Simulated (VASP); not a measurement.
# PbCF2 in VASP: further runs

The runs below take PbCF2 through single point, with PBE+D3(BJ).

Program: VASP 6.6.1. These are calculated values, not measurements. Logs are shortened: lines on timing, memory, paths and dates and some standing lists are left out, and cuts for length are marked.

### 1 The slab as given

The cell holds a slab with vacuum, 4 atoms: a = 3.973 Å, b = 3.973 Å, c = 32.000 Å, α = 90.00°, β = 90.00°, γ = 120.00°.

The cell was built by a generator and needn't be a form met in nature.

### 2 Single point, PBE+D3(BJ)

INCAR reads:

```
ALGO     = Fast           # electronic algorithm
DIPOL    = 0.5 0.5 0.495
EDIFF    = 1E-7           # SCF threshold, eV
ENCUT    = 520            # plane-wave cutoff, eV
GGA      = PE             # functional
IDIPOL   = 3            
ISIF     = 2              # what is computed and relaxed
ISMEAR   = 0              # smearing method
IVDW     = 12             # dispersion correction
LASPH    = True           # aspherical terms in the spheres
LCHARG   = False          # write CHGCAR
LDIPOL   = True         
LREAL    = False          # projectors in reciprocal space
LWAVE    = False          # write WAVECAR
NBANDS   = 24             # bands
NELM     = 80             # most SCF steps
PREC     = Accurate       # precision mode
SIGMA    = 0.1            # smearing width, eV
```

KPOINTS reads:

```
k-points
0
Gamma
  12 12 1
```

POSCAR reads:

```
PbCF2
1.0
    3.9727091462      0.0000000000      0.0000000000
   -1.9863545731      3.4404670424      0.0000000000
    0.0000000000      0.0000000000     32.0000000000
C Pb F
1 1 2
Direct
    0.3333333333      0.6666666667      0.5099587036
    0.6666666667      0.3333333333      0.4891264050
    0.3333333333      0.6666666667      0.5532597360
    0.6666666667      0.3333333333      0.4257801554
```

Potentials or basis: VASP PAW PBE potentials, release 64 (C, Pb_d, F).

Started as:

```
cat potpaw_PBE.64/C/POTCAR potpaw_PBE.64/Pb_d/POTCAR potpaw_PBE.64/F/POTCAR > POTCAR
mpirun -np 1 vasp_std > vasp.out
```

OUTCAR:

```text
EDIFF = 1E-7
   ENCUT = 520
   GGA = PE
   ISIF = 2
   ISMEAR = 0
   IVDW = 12
   LASPH = True
   LREAL = False
   NELM = 80
   PREC = Accurate
 IVDW          = 12

 ion  position               nearest neighbor table
   1  0.333  0.667  0.510-   3 1.39   2 2.39   2 2.39   2 2.39
   2  0.667  0.333  0.489-   4 2.03   1 2.39   1 2.39   1 2.39
   3  0.333  0.667  0.553-   1 1.39
   4  0.667  0.333  0.426-   2 2.03

  LATTYP: Found a hexagonal cell.
 ALAT       =     3.9727091462
 C/A-ratio  =     8.0549566612

  Lattice vectors:

 A1 = (   3.9727091462,   0.0000000000,   0.0000000000)
 A2 = (  -1.9863545731,   3.4404670424,   0.0000000000)
 A3 = (   0.0000000000,   0.0000000000,  32.0000000000)

Analysis of symmetry for initial positions (statically):
=====================================================================
 Subroutine PRICEL returns:
 Original cell was already a primitive cell.

 Routine SETGRP: Setting up the symmetry group for a
 hexagonal supercell.

 Subroutine GETGRP returns: Found  6 space group operations
 (whereof  6 operations were pure point group operations)
 out of a pool of 24 trial point group operations.

The static configuration has the point symmetry C_3v.

Analysis of symmetry for dynamics (positions and initial velocities):
=====================================================================
 Subroutine PRICEL returns:
 Original cell was already a primitive cell.

 Routine SETGRP: Setting up the symmetry group for a
 hexagonal supercell.

 Subroutine GETGRP returns: Found  6 space group operations
 (whereof  6 operations were pure point group operations)
 out of a pool of 24 trial point group operations.

The dynamic configuration has the point symmetry C_3v.

 Subroutine INISYM returns: Found  6 space group operations
 (whereof  6 operations are pure point group operations),
 and found     1 'primitive' translations

----------------------------------------------------------------------------------------

                                     Primitive cell

  volume of cell :     437.3752

  direct lattice vectors                    reciprocal lattice vectors
     3.972709146  0.000000000  0.000000000     0.251717396  0.145329106  0.000000000
    -1.986354573  3.440467042  0.000000000     0.000000000  0.290658212  0.000000000
     0.000000000  0.000000000 32.000000000     0.000000000  0.000000000  0.031250000

  length of vectors
     3.972709146  3.972709146 32.000000000     0.290658212  0.290658212  0.031250000

  position of ions in fractional coordinates (direct lattice)
     0.333333333  0.666666667  0.509958704
     0.666666667  0.333333333  0.489126405
     0.333333333  0.666666667  0.553259736
     0.666666667  0.333333333  0.425780155

  ion indices of the primitive-cell ions
   primitive index   ion index
                 1           1
                 2           2
                 3           3
                 4           4

----------------------------------------------------------------------------------------

 KPOINTS: k-points

Automatic generation of k-mesh.
 Grid dimensions read from file:
 generate k-points for:   12   12    1

 Generating k-lattice:

  Cartesian coordinates                     Fractional coordinates (reciprocal lattice)
     0.020976450  0.012110759  0.000000000     0.083333333  0.000000000  0.000000000
     0.000000000  0.024221518  0.000000000     0.000000000  0.083333333  0.000000000
     0.000000000  0.000000000  0.031250000     0.000000000  0.000000000  1.000000000

  Length of vectors
     0.024221518  0.024221518  0.031250000

  Shift w.r.t. Gamma in fractional coordinates (k-lattice)
     0.000000000  0.000000000  0.000000000

 Subroutine IBZKPT returns following result:
 ===========================================

 Found     19 irreducible k-points:

 Following reciprocal coordinates:
            Coordinates               Weight
  0.000000  0.000000  0.000000      1.000000
  0.083333 -0.000000  0.000000      6.000000
  0.166667 -0.000000  0.000000      6.000000
  0.250000  0.000000  0.000000      6.000000
  0.333333 -0.000000  0.000000      6.000000
  0.416667 -0.000000  0.000000      6.000000
[... 11 lines left out ...]
  0.333333  0.250000  0.000000     12.000000
  0.333333  0.333333  0.000000      2.000000
   k-points           NKPTS =     19   k-points in BZ     NKDIM =     19   number of bands    NBANDS=     24
   number of dos      NEDOS =    301   number of ions     NIONS =      4
   total plane-waves  NPLWV = 216000
   dimension x,y,z NGX =    30 NGY =   30 NGZ =  240
   dimension x,y,z NGXF=    60 NGYF=   60 NGZF=  480
   ions per type =               1   1   2
   NGX,Y,Z   is equivalent  to a cutoff of  12.55, 12.55, 12.47 a.u.
   NGXF,Y,Z  is equivalent  to a cutoff of  25.11, 25.11, 24.94 a.u.
 SYSTEM =  unknown system
   PREC   = accura    normal or accurate (medium, high low for compatibility)
   ISTART =      0    job   : 0-new  1-cont  2-samecut
   ICHARG =      2    charge: 1-file 2-atom 10-const
   ISPIN  =      1    spin polarized calculation?
   LNONCOLLINEAR =      F non collinear calculations
   LSORBIT =      F    spin-orbit coupling
   LASPH  =      T    aspherical Exc in radial PAW
   ENCUT  =  520.0 eV  38.22 Ry    6.18 a.u.   7.39  7.39 59.50*2*pi/ulx,y,z
   NELM   =     80;   NELMIN=  2; NELMDL= -5     # of ELM steps
   EDIFF  = 0.1E-06   stopping-criterion for ELM
   LREAL  =      F    real-space projection
   EDIFFG = 0.1E-05   stopping-criterion for IOM
   NSW    =      0    number of steps for IOM
   IBRION =     -1    ionic relax: 0-MD 1-quasi-New 2-CG
   NFREE  =      0    steps in history (QN), initial steepest desc. (CG)
   ISIF   =      2    stress and relaxation
   ISYM   =      2    0-nonsym 1-usesym 2-fastsym
   POTIM  = 0.5000    time-step for ionic-motion
   TEBEG  =    0.0;   TEEND  =   0.0 temperature during run
   PSTRESS=    0.0 pullay stress
   NELECT =      32.0000    total number of electrons
   NUPDOWN=      -1.0000    fix difference up-down
   EMIN   =  10.00;   EMAX   =-10.00  energy-range for DOS
   EFERMI =   0.00;   METHOD = LEGACY
   ISMEAR =     0;   SIGMA  =   0.10  broadening in eV -4-tet -1-fermi 0-gaus
   EFERMI_NEDOS =   21; number of points for ismear=-14 and -15
   IALGO  =     68    algorithm
   IMIX   =      4    mixing-type and parameters
     AMIX     =   0.40;   BMIX     =  1.00
     AMIX_MAG =   1.60;   BMIX_MAG =  1.00
  volume/ion in A,a.u.               =     109.34       737.89
  Fermi-wavevector in a.u.,A,eV,Ry     =   0.684710  1.293915  6.378792  0.468828
  Thomas-Fermi vector in A             =   1.764442
   LORBIT       =      0    0 simple, 1 ext, 2 COOP (PROOUT), +10 PAW based schemes
   GGA     = PE    functional components
   LHFCALC =     F    Hartree Fock is set to
   AEXX    =    0.0000 exact exchange contribution
   IVDW    =    12    specifies the selected vdW correction
   LEPSILON=     F    determine dielectric tensor
   LRPA    =     F    only Hartree local field effects (RPA)
 non-spin polarized calculation
 RMM-DIIS sequential band-by-band and
 Gauss-broadening in eV      SIGMA  =   0.10
  energy-cutoff  :      520.00
  volume of cell :      437.38
 maximum number of plane-waves:     11885
 NGX is ok and might be reduce to    30
   NGX = 15   NGY = 15   NGZ =119

 number of electron      32.0000010 magnetization

 dipolmoment           0.000000      0.000000     -0.256019 electrons x Angstroem

 Free energy of the ion-electron system (eV)
  ---------------------------------------------------
  ext. energy  EPLUGINS =         0.00000000
  ---------------------------------------------------
  free energy    TOTEN  =       -18.02088008 eV

  energy without entropy =      -18.01952550  energy(sigma->0) =      -18.02020279

 E-fermi :  -5.3598     XC(G=0):  -1.7483

 val. band max:       -5.3885138638   @ k =   0.0000   0.0000   0.0000
 cond. band min:      -4.8955593892   @ k =   0.0833  -0.0000   0.0000
 fundamental gap:      0.4929544746
 Fermi energy:        -5.3597646092

 k-point     1 :       0.0000    0.0000    0.0000
  band No.  band energies     occupation
      1     -31.5847      2.00000
      2     -27.0188      2.00000
      3     -21.8252      2.00000
      4     -21.8252      2.00000
      5     -21.6675      2.00000
      6     -21.6675      2.00000
[... 16 lines left out ...]
     23       2.5112      0.00000
     24       3.4542      0.00000

 k-point     2 :       0.0833   -0.0000    0.0000
  band No.  band energies     occupation
      1     -31.5837      2.00000
      2     -27.0178      2.00000
      3     -21.8312      2.00000
      4     -21.8180      2.00000
      5     -21.6704      2.00000
      6     -21.6679      2.00000
[... 16 lines left out ...]
     23       2.5995      0.00000
     24       3.5087      0.00000

 k-point     3 :       0.1667   -0.0000    0.0000
  band No.  band energies     occupation
      1     -31.5808      2.00000
      2     -27.0150      2.00000
      3     -21.8467      2.00000
      4     -21.7986      2.00000
      5     -21.6781      2.00000
      6     -21.6686      2.00000
[... 16 lines left out ...]
     23       2.8418      0.00000
     24       3.7579      0.00000
[... 379 lines left out ...]
 k-point    18 :       0.3333    0.2500    0.0000
  band No.  band energies     occupation
      1     -31.5677      2.00000
      2     -27.0023      2.00000
      3     -21.8728      2.00000
      4     -21.7447      2.00000
      5     -21.6959      2.00000
      6     -21.6772      2.00000
[... 16 lines left out ...]
     23       3.0819      0.00000
     24       5.7009      0.00000

 k-point    19 :       0.3333    0.3333    0.0000
  band No.  band energies     occupation
      1     -31.5672      2.00000
      2     -27.0018      2.00000
      3     -21.8686      2.00000
      4     -21.7459      2.00000
      5     -21.6897      2.00000
      6     -21.6843      2.00000
[... 16 lines left out ...]
     23       5.9735      0.00000
     24       6.5436      0.00000

------------------------ aborting loop because EDIFF is reached ----------------------------------------

 vacuum level on the upper side and lower side of the slab       (xc-potential included)        -1.731         1.585

 Edisp (eV)   -0.30662

 E8    (eV) :    -0.1323

  FORCE on cell =-STRESS in cart. coord.  units (eV):
  Direction    XX          YY          ZZ          XY          YZ          ZX
  --------------------------------------------------------------------------------------
  -------------------------------------------------------------------------------------
  Total      -0.10035    -0.10035     0.58989    -0.00000     0.00000    -0.00000
  in kB      -0.36758    -0.36758     2.16087    -0.00000     0.00000    -0.00000
  external pressure =        0.48 kB  Pullay stress =        0.00 kB

 VOLUME and BASIS-vectors are now :
 -----------------------------------------------------------------------------
  energy-cutoff  :      520.00
  volume of cell :      437.38
      direct lattice vectors                 reciprocal lattice vectors
     3.972709146  0.000000000  0.000000000     0.251717396  0.145329106  0.000000000
    -1.986354573  3.440467042  0.000000000     0.000000000  0.290658212  0.000000000
     0.000000000  0.000000000 32.000000000     0.000000000  0.000000000  0.031250000

 POSITION                                       TOTAL-FORCE (eV/Angst)
 -----------------------------------------------------------------------------------
     -0.00000      2.29364     16.31868        -0.000000      0.000000     -0.336665
      1.98635      1.14682     15.65204         0.000000      0.000000      0.089490
     -0.00000      2.29364     17.70431        -0.000000     -0.000000      0.346217
      1.98635      1.14682     13.62496         0.000000      0.000000     -0.099042
 -----------------------------------------------------------------------------------
    total drift:                               -0.000000      0.000000      0.001041

  FREE ENERGIE OF THE ION-ELECTRON SYSTEM (eV)
  ---------------------------------------------------
  free  energy   TOTEN  =       -18.3275007489 eV

  energy  without entropy=      -18.3261461649  energy(sigma->0) =      -18.32682346

 vacuum level on the upper side and lower side of the slab        -0.239         3.147
```

Run time: 5.2 min. Hardware: 1 thread of Intel Xeon Platinum 8488C (Sapphire Rapids), shared host; peak memory 0.63 GiB.

What came out:

```yaml
Free_energy: -18.3275 eV
Largest_force: 0.346 eV/Å
Band_gap_on_the_k_mesh: none (metal or under the smearing width)
Dispersion_energy_per_atom: -0.077 eV
```

Forces in eV/Å, atoms in the order of the input:
```
C    0.000  0.000 -0.337
Pb   0.000  0.000  0.089
F    0.000  0.000  0.346
F    0.000  0.000 -0.099
```

Levels at points of the mesh, in eV from the Fermi level:
| k point | band 13 | band 14 | band 15 | band 16 | band 17 | band 18 | band 19 | band 20 |
| --- | --- | --- | --- | --- | --- | --- | --- | --- |
| (0.00, 0.00, 0.00) | -2.26 | -2.26 | -0.67 | -0.03 | -0.03 | 2.17 | 4.94 | 5.46 |
| (0.50, 0.00, 0.00) | -2.85 | -2.42 | -2.42 | -1.00 | 1.57 | 4.24 | 5.17 | 6.38 |

The run has no spin-orbit coupling, so splittings on Pb are missing.

### 3 Single point, PBE+D3(BJ)

This run uses another cell than the first one, of 109.72 Å³/atom, 1.003 times its volume.

INCAR reads:

```
SYSTEM = PbCF2
PREC     = Accurate       ! precision mode
ENCUT    = 520            ! plane-wave cutoff, eV
EDIFF    = 1E-6           ! SCF threshold, eV
ISMEAR   = 0              ! smearing method
SIGMA    = 0.1            ! smearing width, eV
LREAL    = .FALSE.        ! projectors in reciprocal space
LASPH    = .TRUE.         ! aspherical terms in the spheres
NELM     = 100            ! most SCF steps
ALGO     = Fast           ! electronic algorithm
ISIF     = 2              ! what is computed and relaxed
LWAVE    = .FALSE.        ! write WAVECAR
LCHARG   = .FALSE.        ! write CHGCAR
LDIPOL   = .TRUE.       
IDIPOL   = 3            
DIPOL    = 0.5 0.5 0.495
GGA      = PE             ! functional
IVDW     = 12             ! dispersion correction
NBANDS   = 24             ! bands
```

KPOINTS reads:

```
regular mesh
0
G
  12 12 1
  0 0 0
```

POSCAR reads:

```
PbCF2
1.0
    3.9794541805      0.0000000000      0.0000000000
   -1.9897270903      3.4463084135      0.0000000000
    0.0000000000      0.0000000000     32.0000000000
C Pb F
1 1 2
Direct
    0.3333333333      0.6666666667      0.5099452736
    0.6666666667      0.3333333333      0.4891486056
    0.3333333333      0.6666666667      0.5532316344
    0.6666666667      0.3333333333      0.4257994864
```

Potentials or basis: VASP PAW PBE potentials, release 64 (C, Pb_d, F).

Started as:

```
cat potpaw_PBE.64/C/POTCAR potpaw_PBE.64/Pb_d/POTCAR potpaw_PBE.64/F/POTCAR > POTCAR
mpirun -np 1 vasp_std > vasp.out
```

It took 4.7 min on 1 thread of Intel Xeon Platinum 8488C (Sapphire Rapids), shared host; peak memory 0.62 GiB.

The run converged. Its results:

* Free energy: -18.3273 eV
* Largest force: 0.352 eV/Å
* Band gap on the k mesh: none (metal or under the smearing width)
* Dispersion energy per atom: -0.076 eV

Forces on the atoms (eV/Å):
```
C    0.000  0.000 -0.341
Pb   0.000  0.000  0.088
F    0.000  0.000  0.352
F    0.000  0.000 -0.099
```

Levels at points of the mesh, in eV from the Fermi level:
```tsv
k point	band 14	band 15	band 16	band 17	band 18	band 19
(0.00, 0.00, 0.00)	-2.26	-0.69	-0.03	-0.03	2.18	4.94
(0.50, 0.00, 0.00)	-2.41	-2.41	-1.00	1.56	4.24	5.17
```

Spin-orbit coupling is left out, which matters for the levels of Pb.

### 4 Single point, PBE+D3(BJ) (strain along x -0.020, atoms relaxed)

INCAR reads:

```
PREC = Accurate
ENCUT = 520
EDIFF = 1E-7
ISMEAR = 0
SIGMA = 0.1
LREAL = False
LASPH = True
NELM = 100
ALGO = Fast
ISIF = 2
LWAVE = False
LCHARG = False
LDIPOL = True
IDIPOL = 3
DIPOL = 0.5 0.5 0.495
GGA = PE
IVDW = 12
NBANDS = 24
```

KPOINTS reads:

```
Automatic mesh
0
Gamma
  12 12 1
```

POSCAR reads:

```
PbCF2
1.0
    3.8932549633      0.0000000000      0.0000000000
   -1.9466274817      3.4404670424      0.0000000000
    0.0000000000      0.0000000000     32.0000000000
C Pb F
1 1 2
Direct
    0.3345686601      0.6691373203      0.5100479898
    0.6652683123      0.3305366246      0.4890017185
    0.3353169405      0.6706338810      0.5534048123
    0.6648460870      0.3296921741      0.4256704794
```

Started as:

```
cat potpaw_PBE.64/C/POTCAR potpaw_PBE.64/Pb_d/POTCAR potpaw_PBE.64/F/POTCAR > POTCAR
mpirun -np 1 vasp_std > vasp.out
```

Run time: 11 min. Hardware: 1 thread of Intel Xeon Platinum 8488C (Sapphire Rapids), shared host; peak memory 0.81 GiB.

It converged, with:

* Free energy: -18.3220 eV
* Largest force: 0.340 eV/Å
* Band gap on the k mesh: 0.09 eV, indirect (least direct gap 0.10 eV)
* Dispersion energy per atom: -0.078 eV

Forces in eV/Å, atoms in the order of the input:
```
C    0.000 -0.002 -0.331
Pb   0.000  0.002  0.090
F    0.000  0.002  0.340
F    0.000 -0.002 -0.099
```

Levels at points of the mesh, in eV from the valence-band top:
| k point | band 12 | band 13 | band 14 | band 15 | band 16 | band 17 | band 18 | band 19 | band 20 | band 21 |
| --- | --- | --- | --- | --- | --- | --- | --- | --- | --- | --- |
| (0.00, 0.00, 0.00) | -3.64 | -2.22 | -2.20 | -0.49 | -0.02 | 0.09 | 2.17 | 5.03 | 5.55 | 5.89 |
| (0.50, 0.00, 0.00) | -5.47 | -2.82 | -2.40 | -2.38 | -1.01 | 1.64 | 4.32 | 5.25 | 6.57 | 8.21 |
| (0.00, 0.50, 0.00) | -5.49 | -2.82 | -2.38 | -2.35 | -0.90 | 1.85 | 4.25 | 5.21 | 6.46 | 8.18 |

Caveat: spin-orbit coupling is left out, which as a rule narrows the gap of such compounds by several tenths of an eV.

### 5 Summary

```csv
cell,further INCAR settings,gap on the mesh (eV),largest force (eV/Å)
"P3m1, 109.34 Å³/atom",ALGO = Fast; EDIFF = 1e-07; NBANDS = 24,none,0.35
"P3m1, 109.72 Å³/atom",ALGO = Fast; EDIFF = 1e-06; NBANDS = 24,none,0.35
"strain along x -0.020, atoms relaxed",ALGO = Fast; EDIFF = 1e-07; NBANDS = 24,0.09,0.34
```

Alike in all rows: task single point; level PBE+D3(BJ); potentials or basis VASP PAW PBE potentials, release 64 (C, Pb_d, F); no spin polarisation; k mesh 12 × 12 × 1; cutoff (eV) 520; smearing gaussian 0.1 eV.

Caveats: spin-orbit coupling is left out, which as a rule narrows the gap of such compounds by several tenths of an eV (some runs).

Total energies depend on the potentials used, so only differences within one code and one set of settings carry meaning.
